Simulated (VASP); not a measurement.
Write the native input for VASP 6.6.1 that does the following.

| Item | Value |
| --- | --- |
| Task | single point |
| Functional | PBEsol |
| Potentials or basis | VASP PAW PBE potentials, release 64 (Be, N) |
| Cutoff | 520 eV |
| k mesh | 3 × 3 × 1 |
| Occupations | fermi-dirac, width 0.05 eV |
| Spin | no spin polarisation |
| Dipole correction | no |
| Further INCAR settings | LREAL = Auto; ALGO = Fast; EDIFF = 1e-06; NBANDS = 36 |

The structure of Be8N lies in POSCAR:

```
Be8N
1.0
    4.5800000000      0.0000000000      0.0000000000
    2.2900000000      3.9663960000      0.0000000000
    0.0000000000      0.0000000000     20.3826450000
Be N
16 2
Direct
   -0.1666626328      0.3333252656      0.0490613461
    0.3333373672      0.3333252656      0.0490613461
   -0.1666628849      0.8333257698      0.0490613461
    0.3333371151      0.8333257698      0.0490613461
    0.0003124323     -0.0001008472      0.1436908703
    0.5000033777     -0.0000504236      0.1435485924
    0.0001122959      0.4999500806      0.1435093434
    0.5000618723      0.5000509278      0.1435584047
   -0.1668667999      0.3336025954      0.2270264728
    0.3334062471      0.3332748419      0.2269872237
   -0.1668526360      0.8332249226      0.2269872237
    0.3335185431      0.8332249226      0.2271932813
   -0.0007878363      0.0003529653      0.3193108647
    0.5007482085      0.0000756354      0.3197671352
   -0.0000414476      0.5001265633      0.3198014782
    0.5006273278      0.4992693619      0.3198603518
    0.0011433688      0.0124294196      0.4590915458
    0.2856732130     -0.1422197884      0.4649641889
```

The cell was built by a generator and needn't be a form met in nature.

The input as run:

INCAR

```
SYSTEM = Be8N
PREC = Accurate ; ENCUT = 520
EDIFF = 1E-6 ; ISMEAR = -1
SIGMA = 0.05 ; LREAL = Auto
LASPH = .TRUE. ; NELM = 80
ALGO = Fast ; ISIF = 2
LWAVE = .FALSE. ; LCHARG = .TRUE.
GGA = PS ; LELF = .TRUE.
LVHAR = .TRUE. ; NBANDS = 36
```

KPOINTS

```
Automatic mesh
0
G
  3 3 1
  0 0 0
```

Potentials or basis: VASP PAW PBE potentials, release 64 (Be, N).

The run is started by

```bash
$ cat potpaw_PBE.64/Be/POTCAR potpaw_PBE.64/N/POTCAR > POTCAR
$ mpirun -np 1 vasp_std > vasp.out
```

It gave:

- Largest force: 3.188 eV/Å
- Band gap on the k mesh: none (metal or under the smearing width)

Caveat: the k mesh is coarse (spacing up to 0.53 Å⁻¹), so the values aren't converged; the standard files for N, O and F lose accuracy on very short bonds; the PAW data sets were made with another functional, which shifts forces and pressure a little.

It took 84 s on 1 thread of Intel(R) Xeon(R) 6975P-C (Granite Rapids), with other jobs on the host, peak memory 0.45 GiB.
